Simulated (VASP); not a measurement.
All values below come from TPSS meta-GGA, VASP's PBE PAW potentials (set 64) (plane waves; VASP).

Input for VASP

### KPOINTS
```
Regular mesh
0
gamma
6 6 6
```

INCAR:
```
SYSTEM = SrTe
PREC = Accurate
ENCUT = 520
EDIFF = 1E-6
NELM = 100
ALGO = Normal
LREAL = .FALSE.
LASPH = .TRUE.
ISMEAR = 0
SIGMA = 0.05
METAGGA = TPSS
LMIXTAU = .TRUE.
LMAXMIX = 4
LWAVE = .FALSE.
LCHARG = .FALSE.
IBRION = 2
ISIF = 3
NSW = 60
EDIFFG = -0.01
```

File POSCAR:
```
SrTe
1
    0.0000000000     3.3300000000     3.3300000000
    3.3300000000     0.0000000000     3.3300000000
    3.3300000000     3.3300000000     0.0000000000
Sr Te
1 1
Direct
  0.0000000000   0.0000000000   0.0000000000
  0.5000000000   0.5000000000   0.5000000000
```

POTCAR, in this order: Sr_sv Te (PBE.64 set). Program: vasp_std.

The run wrote:

### OSZICAR
```
...
DAV:  30    -0.161661274552E+02   -0.14591E+03   -0.12735E+03   620   0.220E+02    0.119E+02
DAV:  31    -0.243717485147E+02   -0.82056E+01   -0.12549E+02   548   0.742E+01    0.474E+01
DAV:  32    -0.248005446318E+02   -0.42880E+00   -0.12930E+01   544   0.241E+01    0.505E+01
DAV:  33    -0.248881348737E+02   -0.87590E-01   -0.10644E+00   516   0.706E+00    0.449E+01
DAV:  34    -0.249942022708E+02   -0.10607E+00   -0.77439E-01   480   0.685E+00    0.260E+01
DAV:  35    -0.249640353177E+02    0.30167E-01   -0.39977E-01   712   0.538E+00    0.169E+01
DAV:  36    -0.250176784408E+02   -0.53643E-01   -0.13310E-01   464   0.360E+00    0.112E+01
DAV:  37    -0.250274457202E+02   -0.97673E-02   -0.69724E-02   428   0.275E+00    0.709E+00
DAV:  38    -0.250108332746E+02    0.16612E-01   -0.25387E-02   440   0.241E+00    0.347E+00
DAV:  39    -0.250541625710E+02   -0.43329E-01   -0.23966E-02   424   0.189E+00    0.244E+00
DAV:  40    -0.250475149226E+02    0.66476E-02   -0.16612E-02   404   0.139E+00    0.237E+00
DAV:  41    -0.250546780249E+02   -0.71631E-02   -0.12278E-02   412   0.127E+00    0.215E+00
DAV:  42    -0.250657482921E+02   -0.11070E-01   -0.42888E-03   400   0.920E-01    0.187E+00
DAV:  43    -0.250674946624E+02   -0.17464E-02   -0.88203E-04   424   0.376E-01    0.155E+00
DAV:  44    -0.250712228184E+02   -0.37282E-02   -0.87434E-04   440   0.379E-01    0.115E+00
DAV:  45    -0.250726195937E+02   -0.13968E-02   -0.45003E-04   416   0.313E-01    0.945E-01
DAV:  46    -0.250735370040E+02   -0.91741E-03   -0.40450E-04   452   0.216E-01    0.956E-01
DAV:  47    -0.250734475098E+02    0.89494E-04   -0.30491E-04   404   0.252E-01    0.105E+00
DAV:  48    -0.250754029711E+02   -0.19555E-02   -0.20849E-04   416   0.192E-01    0.113E+00
DAV:  49    -0.250763788376E+02   -0.97587E-03   -0.15137E-04   412   0.145E-01    0.115E+00
DAV:  50    -0.250798104807E+02   -0.34316E-02   -0.69967E-04   400   0.314E-01    0.117E+00
DAV:  51    -0.250799373830E+02   -0.12690E-03   -0.40787E-04   396   0.235E-01    0.127E+00
DAV:  52    -0.250801928820E+02   -0.25550E-03   -0.95317E-05   480   0.980E-02    0.134E+00
DAV:  53    -0.250800173120E+02    0.17557E-03   -0.29544E-05   416   0.723E-02    0.138E+00
DAV:  54    -0.250798020912E+02    0.21522E-03   -0.27567E-05   420   0.582E-02    0.140E+00
DAV:  55    -0.250792157104E+02    0.58638E-03   -0.65720E-05   408   0.103E-01    0.140E+00
DAV:  56    -0.250733741062E+02    0.58416E-02   -0.46353E-03   384   0.893E-01    0.204E+00
DAV:  57    -0.250765672533E+02   -0.31931E-02   -0.72902E-04   400   0.371E-01    0.203E+00
DAV:  58    -0.250769673996E+02   -0.40015E-03   -0.26874E-03   384   0.605E-01    0.196E+00
DAV:  59    -0.250799980426E+02   -0.30306E-02   -0.93196E-04   400   0.329E-01    0.182E+00
DAV:  60    -0.250808620886E+02   -0.86405E-03   -0.16940E-04   472   0.148E-01    0.180E+00
DAV:  61    -0.250763520236E+02    0.45101E-02   -0.15552E-03   384   0.455E-01    0.203E+00
DAV:  62    -0.250736040302E+02    0.27480E-02   -0.22196E-04   412   0.174E-01    0.200E+00
DAV:  63    -0.250727636399E+02    0.84039E-03   -0.13106E-04   404   0.161E-01    0.202E+00
DAV:  64    -0.250734101058E+02   -0.64647E-03   -0.22245E-05   448   0.659E-02    0.202E+00
DAV:  65    -0.250738618635E+02   -0.45176E-03   -0.16954E-05   412   0.578E-02    0.200E+00
DAV:  66    -0.250727010322E+02    0.11608E-02   -0.11361E-03   384   0.475E-01    0.182E+00
DAV:  67    -0.250735913209E+02   -0.89029E-03   -0.18810E-04   384   0.178E-01    0.181E+00
DAV:  68    -0.250721312631E+02    0.14601E-02   -0.11063E-04   392   0.127E-01    0.179E+00
DAV:  69    -0.250715922861E+02    0.53898E-03   -0.24809E-04   388   0.193E-01    0.170E+00
DAV:  70    -0.250720475085E+02   -0.45522E-03   -0.53891E-05   384   0.937E-02    0.168E+00
DAV:  71    -0.250795299872E+02   -0.74825E-02   -0.42272E-02   384   0.223E+00    0.272E-01
DAV:  72    -0.250709749956E+02    0.85550E-02   -0.14859E-02   384   0.171E+00    0.227E-01
DAV:  73    -0.250769217546E+02   -0.59468E-02   -0.48907E-03   384   0.980E-01    0.175E-01
DAV:  74    -0.250730202357E+02    0.39015E-02   -0.25071E-03   384   0.717E-01    0.179E-01
DAV:  75    -0.250725216399E+02    0.49860E-03   -0.18549E-03   384   0.574E-01    0.247E-01
DAV:  76    -0.250757414469E+02   -0.32198E-02   -0.13454E-03   384   0.502E-01    0.272E-01
DAV:  77    -0.250753931723E+02    0.34827E-03   -0.40978E-04   384   0.275E-01    0.256E-01
DAV:  78    -0.250785845508E+02   -0.31914E-02   -0.41835E-04   392   0.248E-01    0.228E-01
DAV:  79    -0.250784039289E+02    0.18062E-03   -0.93298E-04   384   0.389E-01    0.194E-01
DAV:  80    -0.250725640755E+02    0.58399E-02   -0.18583E-03   384   0.575E-01    0.927E-02
DAV:  81    -0.250737085569E+02   -0.11445E-02   -0.39349E-03   384   0.835E-01    0.360E-02
DAV:  82    -0.250760882344E+02   -0.23797E-02   -0.19693E-03   384   0.535E-01    0.359E-02
DAV:  83    -0.250767496151E+02   -0.66138E-03   -0.72298E-05   472   0.116E-01    0.284E-02
DAV:  84    -0.250766743563E+02    0.75259E-04   -0.11940E-06   364   0.113E-02    0.286E-02
DAV:  85    -0.250756671400E+02    0.10072E-02   -0.11512E-04   392   0.156E-01    0.261E-02
DAV:  86    -0.250756659469E+02    0.11931E-05   -0.10986E-04   384   0.126E-01    0.320E-02
DAV:  87    -0.250802995576E+02   -0.46336E-02   -0.57035E-03   384   0.995E-01    0.310E-02
DAV:  88    -0.250768164855E+02    0.34831E-02   -0.74710E-03   384   0.121E+00    0.222E-02
DAV:  89    -0.250775856158E+02   -0.76913E-03   -0.76982E-05   392   0.122E-01    0.189E-02
DAV:  90    -0.250775173248E+02    0.68291E-04   -0.62537E-05   388   0.783E-02    0.146E-02
DAV:  91    -0.250774158643E+02    0.10146E-03   -0.29984E-05   392   0.667E-02    0.103E-02
DAV:  92    -0.250780262713E+02   -0.61041E-03   -0.13451E-04   384   0.161E-01    0.725E-03
DAV:  93    -0.250774658466E+02    0.56042E-03   -0.90130E-05   392   0.130E-01    0.568E-03
DAV:  94    -0.250774936409E+02   -0.27794E-04   -0.65668E-06   408   0.308E-02    0.288E-03
DAV:  95    -0.250774660932E+02    0.27548E-04   -0.62950E-06   396   0.328E-02    0.175E-03
DAV:  96    -0.250774659443E+02    0.14887E-06   -0.10291E-06   272   0.117E-02
   1 F= -.25077466E+02 E0= -.25077466E+02  d E =-.250775E+02
       N       E                     dE             d eps       ncg     rms          rms(c)
DAV:   1    -0.251379975405E+02   -0.60531E-01   -0.15573E+00   460   0.938E+00    0.168E+00
DAV:   2    -0.250978867186E+02    0.40111E-01   -0.13883E-01   512   0.286E+00    0.100E+00
DAV:   3    -0.250808699270E+02    0.17017E-01   -0.39921E-02   668   0.135E+00    0.666E-01
DAV:   4    -0.250814351273E+02   -0.56520E-03   -0.59400E-03   616   0.466E-01    0.248E-01
DAV:   5    -0.250812956550E+02    0.13947E-03   -0.38973E-03   416   0.667E-01    0.228E-01
DAV:   6    -0.250825044981E+02   -0.12088E-02   -0.85763E-04   600   0.258E-01    0.731E-02
DAV:   7    -0.250825195689E+02   -0.15071E-04   -0.54520E-05   696   0.641E-02    0.367E-02
DAV:   8    -0.250825413032E+02   -0.21734E-04   -0.29144E-05   568   0.571E-02    0.939E-03
DAV:   9    -0.250825429906E+02   -0.16874E-05   -0.24236E-05   424   0.540E-02    0.103E-02
DAV:  10    -0.250825464499E+02   -0.34593E-05   -0.35225E-06   460   0.195E-02    0.544E-03
DAV:  11    -0.250825470128E+02   -0.56290E-06   -0.93100E-07   252   0.110E-02
   2 F= -.25082547E+02 E0= -.25082547E+02  d E =-.508107E-02
       N       E                     dE             d eps       ncg     rms          rms(c)
DAV:   1    -0.250836129274E+02   -0.10665E-02   -0.26447E-02   452   0.122E+00    0.215E-01
DAV:   2    -0.250828877429E+02    0.72518E-03   -0.22870E-03   512   0.379E-01    0.125E-01
DAV:   3    -0.250826045083E+02    0.28323E-03   -0.83995E-04   652   0.193E-01    0.715E-02
DAV:   4    -0.250826318321E+02   -0.27324E-04   -0.58925E-05   712   0.565E-02    0.289E-02
DAV:   5    -0.250826349777E+02   -0.31456E-05   -0.47238E-05   428   0.743E-02    0.259E-02
DAV:   6    -0.250826559617E+02   -0.20984E-04   -0.12922E-05   616   0.321E-02    0.593E-03
DAV:   7    -0.250826562990E+02   -0.33728E-06   -0.61027E-07   292   0.822E-03
   3 F= -.25082656E+02 E0= -.25082656E+02  d E =-.519035E-02
```

**OUTCAR**
```
------------------------ aborting loop because EDIFF is reached ----------------------------------------
  FORCE on cell =-STRESS in cart. coord.  units (eV):
  Direction    XX          YY          ZZ          XY          YZ          ZX
  --------------------------------------------------------------------------------------
  Total        0.0020802      0.0020802      0.0020802      0.0000000      0.0000000      0.0000000
  in kB        0.0439873      0.0439873      0.0439873      0.0000000      0.0000000      0.0000000
  external PRESSURE =       0.0439873 kB  Pullay stress =       0.0000000 kB
  volume of cell :       75.77
      direct lattice vectors                 reciprocal lattice vectors
     0.000000000  3.358581683  3.358581683    -0.148872366  0.148872366  0.148872366
     3.358581683  0.000000000  3.358581683     0.148872366 -0.148872366  0.148872366
     3.358581683  3.358581683 -0.000000000     0.148872366  0.148872366 -0.148872366
 POSITION                                       TOTAL-FORCE (eV/Angst)
 -----------------------------------------------------------------------------------
      0.00000      0.00000     -0.00000        -0.000000      0.000000      0.000000
      3.35858      3.35858      3.35858         0.000000     -0.000000     -0.000000
 -----------------------------------------------------------------------------------
    total drift:                               -0.000000      0.000000      0.000000
  FREE ENERGIE OF THE ION-ELECTRON SYSTEM (eV)
  ---------------------------------------------------
  free  energy   TOTEN  =       -25.0826562990 eV

  energy  without entropy=      -25.0826562990  energy(sigma->0) =      -25.08265630

 reached required accuracy - stopping structural energy minimisation
```
(Selected blocks of OUTCAR.)

CONTCAR:
```
SrTe
   1.00000000000000
     0.0000000000000000    3.3585816826228210    3.3585816826228210
     3.3585816826228210    0.0000000000000000    3.3585816826228210
     3.3585816826228210    3.3585816826228210   -0.0000000000000000
  Sr              Te
     1     1
Direct
     0.0000000000000000    0.0000000000000000    0.0000000000000000
     0.5000000000000000    0.5000000000000000    0.5000000000000000
```

Energy and stress use the plane-wave basis of the starting cell.

The compound is SrTe in the rock salt structure. This run relaxes it. Symmetry was kept, so distortions that lower it aren't found.
